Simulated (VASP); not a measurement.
# Lattice vibrations of Tl3VSe4, part 2 of 4

Wanted: whether Tl3VSe4 is dynamically stable, and its vibrational spectrum. The start is a computed cell from the Materials Project.

VASP 6.6.1, plane waves and PAW; the level of theory is named at each step.

So far. Step 2 (Relax the host): The run ended after 8 ionic steps, 0.108 eV below its first step, once forces and stress met EDIFFG = -0.02. The relaxed cell has a = 7.641 Å (conventional setting).

**3. Relax the host again, on a new basis**

Level of this step: PBEsol, spin-polarised from a ferromagnetic start (one magnetic atom a cell); plane waves and PAW (Tl_d, Se, V_sv) (VASP).

The volume changed by more than 5 %, so the plane waves of the start no longer fit; a second relaxation removes that error.

Contents of INCAR:

```
SYSTEM = Tl3VSe4
PREC = Accurate
ENCUT = 350
EDIFF = 1E-06
NELM = 120
ISMEAR = 0
SIGMA = 0.05
LREAL = .FALSE.
ALGO = Normal
GGA = PS
NBANDS = 51
ISPIN = 2
MAGMOM = 0 0 0 0 0 0 0 2
LMAXMIX = 4
LORBIT = 11
LWAVE = .FALSE.
LCHARG = .FALSE.
KPAR = 4
IBRION = 2
NSW = 30
ISIF = 3
EDIFFG = -0.02
POTIM = 0.4
```

Contents of POSCAR:

```
Tl3VSe4
1.0
   -3.8204635163      3.8204635163      3.8204635163
    3.8204635163     -3.8204635163      3.8204635163
    3.8204635163      3.8204635163     -3.8204635163
Tl Se V
3 4 1
Direct
    0.0000000000      0.5000000000      0.5000000000
    0.5000000000      0.0000000000      0.5000000000
    0.5000000000      0.5000000000      0.0000000000
    0.0000000000      0.0000000000      0.3439572039
    0.0000000000      0.3439572039      0.0000000000
    0.3439572039      0.0000000000      0.0000000000
    0.6560427961      0.6560427961      0.6560427961
    0.0000000000      0.0000000000      0.0000000000
```

Contents of KPOINTS:

```
Automatic mesh
0
Gamma
4 4 4
0 0 0
```

Potentials, in the order of the species: Tl_d, Se and V_sv (PBE family, release 64).

Started as:

```
$ mpirun -np 4 vasp_std
```

What it wrote:

```text
[banner, memory and clock lines left out]
running    4 mpi-ranks, on    1 nodes
 distrk:  each k-point on    1 cores,    4 groups
 distr:  one band on    1 cores,    1 groups

 POSCAR found type information on POSCAR TlSeV
 POSCAR found :  3 types and       8 ions
 [... a notice as in an earlier step ...]

 LDA part: xc-table for (Slater+PW92), standard interpolation
 POSCAR, INCAR and KPOINTS ok, starting setup
 FFT: planning ... GRIDC
 FFT: planning ... GRID_SOFT
 FFT: planning ... GRID
 WAVECAR not read
 entering main loop
       N       E                     dE             d eps       ncg     rms          rms(c)
DAV:   1     0.408969438702E+03    0.40897E+03   -0.29863E+04  1816   0.101E+03
DAV:   2    -0.135144106687E+02   -0.42248E+03   -0.40243E+03  1838   0.270E+02
DAV:   3    -0.396151406499E+02   -0.26101E+02   -0.25674E+02  1904   0.599E+01
DAV:   4    -0.400539736513E+02   -0.43883E+00   -0.43770E+00  1805   0.765E+00
DAV:   5    -0.400591617103E+02   -0.51881E-02   -0.51870E-02  2038   0.871E-01    0.252E+01
DAV:   6    -0.477639231667E+02   -0.77048E+01   -0.48368E+01  1896   0.317E+01    0.357E+01
DAV:   7    -0.374537807422E+02    0.10310E+02   -0.45997E+01  1832   0.455E+01    0.118E+01
DAV:   8    -0.370444948071E+02    0.40929E+00   -0.44712E+00  1689   0.675E+00    0.643E+00
DAV:   9    -0.368111380224E+02    0.23336E+00   -0.57665E-01  1777   0.329E+00    0.172E+00
DAV:  10    -0.368026174545E+02    0.85206E-02   -0.68615E-02  1844   0.107E+00    0.882E-01
DAV:  11    -0.368002014471E+02    0.24160E-02   -0.17417E-02  1765   0.516E-01    0.283E-01
DAV:  12    -0.367999839518E+02    0.21750E-03   -0.38334E-03  1723   0.303E-01    0.173E-01
DAV:  13    -0.367999800002E+02    0.39516E-05   -0.23822E-04  1809   0.781E-02    0.547E-02
DAV:  14    -0.367999845269E+02   -0.45266E-05   -0.38522E-05  1755   0.246E-02    0.257E-02
DAV:  15    -0.367999848616E+02   -0.33475E-06   -0.88237E-06  1750   0.103E-02
   1 F= -.36799985E+02 E0= -.36799985E+02  d E =-.368000E+02  mag=    -0.0000
 curvature:   0.00 expect dE= 0.000E+00 dE for cont linesearch  0.000E+00
 trial: gam= 0.00000 g(F)=  0.500E-06 g(S)=  0.175E-04 ort = 0.000E+00 (trialstep = 0.100E+01)
 search vector abs. value=  0.180E-04
 reached required accuracy - stopping structural energy minimisation
```

The job ended after 61 s (4 MPI ranks of AMD EPYC 7R43, shared host; peak memory 1.2 GiB).

OUTCAR, selected parts (step 3):

```text
  LATTYP: Found a body centered cubic cell.
 ALAT       =     7.6409270326

The static configuration has the point symmetry T_d .

 Found      8 irreducible k-points:

   dimension x,y,z NGX =    40 NGY =   40 NGZ =   40
   dimension x,y,z NGXF=    80 NGYF=   80 NGZF=   80

   ENCUT  =  350.0 eV  25.72 Ry    5.07 a.u.  10.09 10.09 10.09*2*pi/ulx,y,z

   NELECT =      76.0000    total number of electrons

 E-fermi :   3.4777

 spin component 1
 k-point     1 :       0.0000    0.0000    0.0000
  band No.  band energies     occupation
    ...
     34       1.5295      1.00000
     35       1.5295      1.00000
     36       1.5295      1.00000
     37       2.3972      1.00000
     38       2.3972      1.00000
     39       5.3075      0.00000
     40       5.3075      0.00000
     41       5.3120      0.00000
     42       5.3120      0.00000
     43       5.3120      0.00000
    ...

 k-point     2 :       0.2500    0.0000    0.0000
  band No.  band energies     occupation
    ...
     34       1.5314      1.00000
     35       1.7793      1.00000
     36       1.9259      1.00000
     37       2.5046      1.00000
     38       2.5494      1.00000
     39       4.7732      0.00000
     40       5.0274      0.00000
     41       5.3611      0.00000
     42       5.4641      0.00000
     43       5.7964      0.00000
    ...

 k-point     3 :       0.5000    0.0000    0.0000
  band No.  band energies     occupation
    ...
     34       2.1677      1.00000
     35       2.3777      1.00000
     36       2.4744      1.00000
     37       2.6077      1.00000
     38       3.0444      1.00000
     39       4.5371      0.00000
     40       4.7882      0.00000
     41       4.8297      0.00000
     42       5.5957      0.00000
     43       5.8522      0.00000
    ...

 k-point     4 :       0.2500    0.2500    0.0000
  band No.  band energies     occupation
    ...
     34       1.9038      1.00000
     35       2.3525      1.00000
     36       2.3960      1.00000
     37       2.7303      1.00000
     38       2.8005      1.00000
     39       4.6226      0.00000
     40       4.8489      0.00000
     41       5.1602      0.00000
     42       5.4871      0.00000
     43       5.7828      0.00000
    ...

  Total       -0.0348025     -0.0348025     -0.0348025     -0.0000000     -0.0000000      0.0000000
  in kB       -0.2499845     -0.2499845     -0.2499845     -0.0000000     -0.0000000      0.0000000
  external PRESSURE =      -0.2499845 kB  Pullay stress =       0.0000000 kB

 POSITION                                       TOTAL-FORCE (eV/Angst)
 -----------------------------------------------------------------------------------
      3.82046      0.00000      0.00000         0.000000     -0.000000     -0.000000
      0.00000      3.82046      0.00000         0.000000      0.000000     -0.000000
      0.00000      0.00000      3.82046         0.000000     -0.000000     -0.000000
      1.31408      1.31408     -1.31408        -0.001039     -0.001039      0.001039
      1.31408     -1.31408      1.31408        -0.001039      0.001039     -0.001039
     -1.31408      1.31408      1.31408         0.001039     -0.001039     -0.001039
      2.50639      2.50639      2.50639         0.001039      0.001039      0.001039
      0.00000      0.00000      0.00000         0.000000      0.000000     -0.000000
 -----------------------------------------------------------------------------------
    total drift:                               -0.000002     -0.000002     -0.000015

  FREE ENERGIE OF THE ION-ELECTRON SYSTEM (eV)
  ---------------------------------------------------
  free  energy   TOTEN  =       -36.7999848616 eV

  energy  without entropy=      -36.7999848616  energy(sigma->0) =      -36.79998486

 total charge
# of ion       s       p       d       tot
------------------------------------------
    1        1.255   0.222   9.664  11.141
    2        1.255   0.222   9.664  11.141
    3        1.255   0.222   9.664  11.141
    4        1.477   2.334   0.025   3.836
    5        1.477   2.334   0.025   3.836
    6        1.477   2.334   0.025   3.836
    7        1.477   2.334   0.025   3.836
    8        2.319   6.232   3.122  11.673
--------------------------------------------------
tot         11.993  16.232  32.212  60.437

 magnetization (x)
# of ion       s       p       d       tot
------------------------------------------
    1       -0.000   0.000  -0.000  -0.000
    2       -0.000   0.000  -0.000  -0.000
    3       -0.000   0.000  -0.000  -0.000
    4        0.000  -0.000   0.000  -0.000
    5        0.000  -0.000   0.000  -0.000
    6        0.000  -0.000   0.000  -0.000
    7        0.000  -0.000   0.000  -0.000
    8        0.000   0.000   0.000   0.000
--------------------------------------------------
tot         -0.000  -0.000   0.000   0.000

[... 5 parts as in an earlier step ...]

[... 10 further parts left out ...]
```

CONTCAR:

```
Tl3VSe4
   1.00000000000000
    -3.8204635162999998    3.8204635162999998    3.8204635162999998
     3.8204635162999998   -3.8204635162999998    3.8204635162999998
     3.8204635162999998    3.8204635162999998   -3.8204635162999998
  Tl              Se              V
     3     4     1
Direct
     0.0000000000000000    0.5000000000000000    0.5000000000000000
     0.5000000000000000    0.0000000000000000    0.5000000000000000
     0.5000000000000000    0.5000000000000000    0.0000000000000000
     0.0000000000000000    0.0000000000000000    0.3439572038999970
     0.0000000000000000    0.3439572038999970    0.0000000000000000
     0.3439572038999970    0.0000000000000000    0.0000000000000000
     0.6560427961000030    0.6560427961000030    0.6560427961000030
     0.0000000000000000    0.0000000000000000    0.0000000000000000
```

Little changed from the start: no atom moved by 0.005 Å and no cell edge by 0.1 %.

This step gave:

| Property | Result |
| --- | --- |
| electronic cycles | 15 |
| free energy (TOTEN) | -36.80 eV |
| Fermi energy | 3.478 eV |
| pressure | -0.02500 GPa |

The start already met the threshold, so nothing moved.

**4. Tight relaxation**

Force constants are second derivatives, so residual forces and stress must first be far smaller than in an ordinary relaxation. Mesh differs from the relaxation before, which can move the cell too.

Contents of INCAR:

```
SYSTEM = Tl3VSe4
PREC = Accurate
ENCUT = 350
EDIFF = 1E-08
NELM = 120
ISMEAR = 0
SIGMA = 0.05
LREAL = .FALSE.
ALGO = Fast
GGA = PS
NBANDS = 51
ISPIN = 2
MAGMOM = 0 0 0 0 0 0 0 2
LMAXMIX = 4
LORBIT = 11
LWAVE = .FALSE.
LCHARG = .FALSE.
KPAR = 4
IBRION = 1
NSW = 30
ISIF = 3
EDIFFG = -0.002
POTIM = 0.4
```

POSCAR is that of step 3.

Contents of KPOINTS:

```
Automatic mesh
0
Gamma
5 5 5
0 0 0
```

Started as:

```
$ mpirun -np 4 vasp_std
```

What it wrote:

```text
[... set-up lines as in an earlier step ...]
 entering main loop
       N       E                     dE             d eps       ncg     rms          rms(c)
DAV:   1     0.412844278560E+03    0.41284E+03   -0.29842E+04  2248   0.101E+03
DAV:   2    -0.137456342758E+02   -0.42659E+03   -0.40695E+03  2277   0.270E+02
DAV:   3    -0.396158074528E+02   -0.25870E+02   -0.25395E+02  2346   0.598E+01
DAV:   4    -0.400560279834E+02   -0.44022E+00   -0.43910E+00  2266   0.754E+00
DAV:   5    -0.400612880421E+02   -0.52601E-02   -0.52590E-02  2573   0.863E-01    0.252E+01
RMM:   6    -0.472211965215E+02   -0.71599E+01   -0.59539E+01  2040   0.269E+01    0.294E+01
RMM:   7    -0.376040798838E+02    0.96171E+01   -0.10913E+01  2040   0.137E+01    0.125E+01
RMM:   8    -0.368199050640E+02    0.78417E+00   -0.12203E+00  2040   0.445E+00    0.469E+00
RMM:   9    -0.368090799230E+02    0.10825E-01   -0.30429E-01  2040   0.168E+00    0.190E+00
RMM:  10    -0.368062950410E+02    0.27849E-02   -0.43383E-02  2041   0.682E-01    0.869E-01
RMM:  11    -0.368058196595E+02    0.47538E-03   -0.12527E-02  2046   0.422E-01    0.320E-01
RMM:  12    -0.368058204687E+02   -0.80921E-06   -0.25538E-03  2050   0.192E-01    0.123E-01
RMM:  13    -0.368058905091E+02   -0.70040E-04   -0.62423E-04  2045   0.851E-02    0.700E-02
RMM:  14    -0.368058942885E+02   -0.37794E-05   -0.13232E-04  2078   0.382E-02    0.302E-02
RMM:  15    -0.368058957234E+02   -0.14348E-05   -0.26007E-05  2062   0.176E-02    0.136E-02
RMM:  16    -0.368058965881E+02   -0.86479E-06   -0.62371E-06  2078   0.104E-02    0.470E-03
RMM:  17    -0.368058967122E+02   -0.12404E-06   -0.14463E-06  2080   0.408E-03    0.129E-03
RMM:  18    -0.368058966699E+02    0.42297E-07   -0.31722E-07  1872   0.186E-03    0.583E-04
RMM:  19    -0.368058966483E+02    0.21612E-07   -0.52076E-08  1582   0.799E-04    0.236E-04
RMM:  20    -0.368058966418E+02    0.65211E-08   -0.10388E-08  1325   0.367E-04
   1 F= -.36805897E+02 E0= -.36805897E+02  d E =-.368059E+02  mag=    -0.0000
 BRION: g(F)=  0.295E-06 g(S)=  0.148E-03
 bond charge predicted
       N       E                     dE             d eps       ncg     rms          rms(c)
DAV:   1    -0.368079792216E+02   -0.20826E-02   -0.33194E-02  2243   0.109E+00    0.400E-01
RMM:   2    -0.368123321669E+02   -0.43529E-02   -0.12477E-02  2040   0.511E-01    0.760E-01
RMM:   3    -0.368061126866E+02    0.62195E-02   -0.50204E-03  2040   0.321E-01    0.105E-01
RMM:   4    -0.368059587972E+02    0.15389E-03   -0.74235E-04  2040   0.121E-01    0.451E-02
RMM:   5    -0.368059645642E+02   -0.57670E-05   -0.76034E-05  2040   0.352E-02    0.172E-02
RMM:   6    -0.368059664560E+02   -0.18919E-05   -0.17114E-05  2111   0.175E-02    0.704E-03
RMM:   7    -0.368059667394E+02   -0.28337E-06   -0.24284E-06  2051   0.627E-03    0.254E-03
RMM:   8    -0.368059665458E+02    0.19359E-06   -0.56870E-07  2105   0.290E-03    0.608E-04
RMM:   9    -0.368059664797E+02    0.66081E-07   -0.91504E-08  1564   0.114E-03    0.260E-04
RMM:  10    -0.368059664759E+02    0.38754E-08   -0.19850E-08  1404   0.518E-04
   2 F= -.36805966E+02 E0= -.36805966E+02  d E =-.698341E-04  mag=     0.0000
[...]
3 F= -.36805989E+02 E0= -.36805989E+02  d E =-.221388E-04  mag=    -0.0000
[...]
4 F= -.36805993E+02 E0= -.36805993E+02  d E =-.488114E-05  mag=     0.0000
 BRION: g(F)=  0.530E-05 g(S)=  0.525E-05 retain N=  1 mean eig= 1.91
 eig:   1.912
 bond charge predicted
       N       E                     dE             d eps       ncg     rms          rms(c)
DAV:   1    -0.368063260474E+02   -0.33255E-03   -0.57655E-03  2067   0.418E-01    0.154E-01
RMM:   2    -0.368073451074E+02   -0.10191E-02   -0.24622E-03  2040   0.219E-01    0.360E-01
RMM:   3    -0.368060224610E+02    0.13226E-02   -0.10046E-03  2040   0.144E-01    0.301E-02
RMM:   4    -0.368060072256E+02    0.15235E-04   -0.11041E-04  2040   0.428E-02    0.195E-02
RMM:   5    -0.368060085934E+02   -0.13678E-05   -0.12475E-05  2040   0.142E-02    0.790E-03
RMM:   6    -0.368060091426E+02   -0.54916E-06   -0.27412E-06  2128   0.641E-03    0.327E-03
RMM:   7    -0.368060092706E+02   -0.12806E-06   -0.41018E-07  1975   0.233E-03    0.790E-04
RMM:   8    -0.368060091965E+02    0.74161E-07   -0.10795E-07  1637   0.113E-03    0.425E-04
RMM:   9    -0.368060091633E+02    0.33187E-07   -0.16187E-08  1367   0.490E-04    0.893E-05
RMM:  10    -0.368060091661E+02   -0.28267E-08   -0.34272E-09   983   0.210E-04
   5 F= -.36806009E+02 E0= -.36806009E+02  d E =-.156703E-04  mag=     0.0000
 BRION: g(F)=  0.400E-06 g(S)=  0.129E-05 retain N=  1 mean eig= 3.85
 eig:   3.850
 reached required accuracy - stopping structural energy minimisation
```

The job ended after 4.1 min (4 MPI ranks; peak memory 1.3 GiB; 16 min of CPU time).

From OUTCAR (step 4):

```text
The static configuration has the point symmetry T_d .

 Found     10 irreducible k-points:

   k-points           NKPTS =     10   k-points in BZ     NKDIM =     10   number of bands    NBANDS=     51

   NELECT =      76.0000    total number of electrons

 E-fermi :   3.2753

 spin component 1
 k-point     1 :       0.0000    0.0000    0.0000
  band No.  band energies     occupation
    ...
     34       1.5460      1.00000
     35       1.5460      1.00000
     36       1.5460      1.00000
     37       2.4179      1.00000
     38       2.4179      1.00000
     39       5.3269      0.00000
     40       5.3269      0.00000
     41       5.3289      0.00000
     42       5.3289      0.00000
     43       5.3289      0.00000
    ...

 k-point     2 :       0.2000    0.0000    0.0000
  band No.  band energies     occupation
    ...
     34       1.5524      1.00000
     35       1.6214      1.00000
     36       1.7593      1.00000
     37       2.4793      1.00000
     38       2.5010      1.00000
     39       4.8871      0.00000
     40       5.1130      0.00000
     41       5.4344      0.00000
     42       5.4725      0.00000
     43       5.7113      0.00000
    ...

 k-point     3 :       0.4000    0.0000    0.0000
  band No.  band energies     occupation
    ...
     34       2.0520      1.00000
     35       2.1102      1.00000
     36       2.4985      1.00000
     37       2.6264      1.00000
     38       2.9398      1.00000
     39       4.5950      0.00000
     40       4.8824      0.00000
     41       4.9298      0.00000
     42       5.5924      0.00000
     43       5.9037      0.00000
    ...

 k-point     4 :       0.2000    0.2000    0.0000
  band No.  band energies     occupation
    ...
     34       1.8018      1.00000
     35       2.1752      1.00000
     36       2.1824      1.00000
     37       2.6701      1.00000
     38       2.7222      1.00000
     39       4.6750      0.00000
     40       4.9110      0.00000
     41       5.2677      0.00000
     42       5.4920      0.00000
     43       5.8596      0.00000
    ...

  Total       -0.0094370     -0.0094370     -0.0094370     -0.0000000     -0.0000000      0.0000000
  in kB       -0.0679282     -0.0679282     -0.0679282     -0.0000000     -0.0000000      0.0000000
  external PRESSURE =      -0.0679282 kB  Pullay stress =       0.0000000 kB

  energy-cutoff  :      350.00
  volume of cell :      222.58
      direct lattice vectors                 reciprocal lattice vectors
    -3.817779135  3.817779135  3.817779135     0.000000000  0.130966193  0.130966193
     3.817779135 -3.817779135  3.817779135     0.130966193  0.000000000  0.130966193
     3.817779135  3.817779135 -3.817779135     0.130966193  0.130966193  0.000000000

 POSITION                                       TOTAL-FORCE (eV/Angst)
 -----------------------------------------------------------------------------------
      3.81778      0.00000      0.00000         0.000000     -0.000000     -0.000000
      0.00000      3.81778      0.00000         0.000000     -0.000000     -0.000000
     -0.00000     -0.00000      3.81778         0.000000     -0.000000     -0.000000
      1.31386      1.31386     -1.31386         0.000929      0.000929     -0.000929
      1.31386     -1.31386      1.31386         0.000929     -0.000929      0.000929
     -1.31386      1.31386      1.31386        -0.000929      0.000929      0.000929
      2.50392      2.50392      2.50392        -0.000929     -0.000929     -0.000929
     -0.00000      0.00000      0.00000         0.000000     -0.000000     -0.000000
 -----------------------------------------------------------------------------------
    total drift:                               -0.000003     -0.000003     -0.000016

  FREE ENERGIE OF THE ION-ELECTRON SYSTEM (eV)
  ---------------------------------------------------
  free  energy   TOTEN  =       -36.8060091661 eV

  energy  without entropy=      -36.8060091661  energy(sigma->0) =      -36.80600917

 total charge
# of ion       s       p       d       tot
------------------------------------------
    1        1.255   0.223   9.664  11.141
    2        1.255   0.223   9.664  11.141
    3        1.255   0.223   9.664  11.141
    4        1.477   2.333   0.025   3.836
    5        1.477   2.333   0.025   3.836
    6        1.477   2.333   0.025   3.836
    7        1.477   2.333   0.025   3.836
    8        2.319   6.233   3.122  11.674
--------------------------------------------------
tot         11.993  16.235  32.213  60.441

 magnetization (x)
# of ion       s       p       d       tot
------------------------------------------
    1       -0.000  -0.000   0.000   0.000
    2       -0.000  -0.000   0.000   0.000
    3       -0.000  -0.000   0.000   0.000
    4        0.000  -0.000   0.000  -0.000
    5        0.000  -0.000   0.000  -0.000
    6        0.000  -0.000   0.000  -0.000
    7        0.000  -0.000   0.000  -0.000
    8       -0.000   0.000   0.000   0.000
--------------------------------------------------
tot         -0.000  -0.000   0.000   0.000

[... 6 parts as in an earlier step ...]

[... 5 further parts left out ...]
```

CONTCAR:

```
Tl3VSe4
   1.00000000000000
    -3.8177791351484611    3.8177791351484611    3.8177791351484611
     3.8177791351484611   -3.8177791351484611    3.8177791351484611
     3.8177791351484611    3.8177791351484611   -3.8177791351484611
  Tl              Se              V
     3     4     1
Direct
     0.0000000000000000    0.5000000000000000    0.5000000000000000
     0.5000000000000000   -0.0000000000000000    0.5000000000000000
     0.5000000000000000    0.5000000000000000   -0.0000000000000000
     0.0000000000000000   -0.0000000000000000    0.3441428908179701
     0.0000000000000000    0.3441428908179701    0.0000000000000000
     0.3441428908179701   -0.0000000000000000   -0.0000000000000000
     0.6558571091820302    0.6558571091820302    0.6558571091820302
     0.0000000000000000   -0.0000000000000000   -0.0000000000000000
```

Little changed from the start: no atom moved by 0.005 Å and no cell edge by 0.1 %.

Numbers from this step:

- electronic cycles: 56
- free energy (TOTEN): -36.81 eV
- Fermi energy: 3.275 eV
- pressure: -0.006793 GPa
- gap on the k-mesh: 1.626 eV
- least direct gap on the k-mesh: 1.655 eV

The run ended after 5 ionic steps, 0.000 eV below its first step, once forces and stress met EDIFFG = -0.002.

(Part 2 of 4 ends here.)

[Lines on the potential files, build, host, timing and source positions are cut from VASP's logs without a mark.]

[Logs are printed without paths, hosts, clocks, repeated set-up lines and the standing remarks that a program may print on its own settings, such as how far it seeks lower states.]

[Hosts, paths, dates, database ids (printed as entryN), source tags and the programs' standing remarks are cut or masked in the printed files.]

[Runs that stopped without an error message from VASP are left out.]
